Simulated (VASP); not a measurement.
Computed with PBE GGA, VASP's PBE PAW potentials (set 64) (plane waves; VASP).

VASP ran on this input.

**INCAR**
```
ALGO  =  Normal
EDIFF  =  1E-6
ENCUT  =  400
GGA  =  PE
ISMEAR  =  0
LASPH  =  T
LCHARG  =  F
LMAXMIX  =  4
LORBIT  =  11
LREAL  =  F
LVHAR  =  T
LWAVE  =  F
NELM  =  100
NELMIN  =  4
PREC  =  Normal
SIGMA  =  0.05
SYSTEM  =  Bi2Se3 bilayer
```

**POSCAR**
```
Bi2Se3 bilayer
1
    4.1884440985    -0.0000000000     0.0000000000
   -2.0942220492     3.6272989342    -0.0000000000
    0.0000000000    -0.0000000000    34.8762234742
Bi Se
4 6
Direct
  0.3333330000   0.6666670000   0.2969617607
  0.0000000000   0.0000000000   0.5914082590
  0.0000000000   0.0000000000   0.4085917410
  0.6666670000   0.3333330000   0.7030382393
  0.0000000000   0.0000000000   0.2522275858
  0.6666670000   0.3333330000   0.3528163238
  0.3333330000   0.6666670000   0.4534316105
  0.6666670000   0.3333330000   0.5465683895
  0.3333330000   0.6666670000   0.6471836762
  0.0000000000   0.0000000000   0.7477724142
```

**KPOINTS**
```
Regular mesh
0
gamma
12 12 1
0 0 0
```

POTCAR, in this order: Bi_d Se (PBE.64 set). Program: vasp_std. Read from the step before: WAVECAR.

The resulting files:

**OSZICAR**
```
       N       E                     dE             d eps       ncg     rms          rms(c)
DAV:   1    -0.404629526315E+02   -0.40463E+02   -0.47413E-05  2595   0.217E-01    0.237E-02
DAV:   2    -0.404629174447E+02    0.35187E-04   -0.64936E-05  2554   0.327E-01    0.247E-02
DAV:   3    -0.404628545564E+02    0.62888E-04   -0.94413E-06  2118   0.118E-01    0.322E-03
DAV:   4    -0.404628557907E+02   -0.12343E-05   -0.18973E-05  2227   0.210E-02    0.231E-03
DAV:   5    -0.404628557329E+02    0.57811E-07   -0.11718E-06  1591   0.678E-03
   1 F= -.40462856E+02 E0= -.40462856E+02  d E =-.338893E-13
```

File OUTCAR:
```
------------------------ aborting loop because EDIFF is reached ----------------------------------------
  FORCE on cell =-STRESS in cart. coord.  units (eV):
  Direction    XX          YY          ZZ          XY          YZ          ZX
  --------------------------------------------------------------------------------------
  Total        0.0291503      0.0291503      0.1743339      0.0000000      0.0000000     -0.0000000
  in kB        0.0881432      0.0881432      0.5271410      0.0000000      0.0000000     -0.0000000
  external PRESSURE =       0.2344758 kB  Pullay stress =       0.0000000 kB
  volume of cell :      529.87
      direct lattice vectors                 reciprocal lattice vectors
     4.188444098  0.000000000  0.000000000     0.238752142  0.137843616  0.000000000
    -2.094222049  3.627298934  0.000000000     0.000000000  0.275687231  0.000000000
     0.000000000  0.000000000 34.876223474     0.000000000  0.000000000  0.028672829
 POSITION                                       TOTAL-FORCE (eV/Angst)
 -----------------------------------------------------------------------------------
     -0.00000      2.41820     10.35690        -0.000000      0.000000     -0.015767
      0.00000      0.00000     20.62609         0.000000      0.000000     -0.007139
      0.00000      0.00000     14.25014        -0.000000      0.000000      0.007139
      2.09422      1.20910     24.51932         0.000000     -0.000000      0.015767
      0.00000      0.00000      8.79675         0.000000      0.000000     -0.008841
      2.09422      1.20910     12.30490         0.000000     -0.000000     -0.003423
     -0.00000      2.41820     15.81398        -0.000000      0.000000      0.005348
      2.09422      1.20910     19.06224         0.000000      0.000000     -0.005348
     -0.00000      2.41820     22.57132        -0.000000      0.000000      0.003423
      0.00000      0.00000     26.07948        -0.000000     -0.000000      0.008841
 -----------------------------------------------------------------------------------
    total drift:                                0.000000      0.000000      0.000000
  FREE ENERGIE OF THE ION-ELECTRON SYSTEM (eV)
  ---------------------------------------------------
  free  energy   TOTEN  =       -40.4628557329 eV

  energy  without entropy=      -40.4628557329  energy(sigma->0) =      -40.46285573

 total charge

# of ion       s       p       d       tot
------------------------------------------
    1        1.622   1.037   9.958  12.617
    2        1.622   1.039   9.957  12.618
    3        1.622   1.039   9.957  12.618
    4        1.622   1.037   9.958  12.617
    5        1.483   2.272   0.018   3.772
    6        1.470   2.318   0.018   3.806
    7        1.485   2.266   0.018   3.770
    8        1.485   2.266   0.018   3.770
    9        1.470   2.318   0.018   3.806
   10        1.483   2.272   0.018   3.772
--------------------------------------------------
tot         15.363  17.865  39.938  73.166
```
(Selected blocks of OUTCAR.)

The cell is a sheet with vacuum, built from Bi2Se3 (tetradymite).
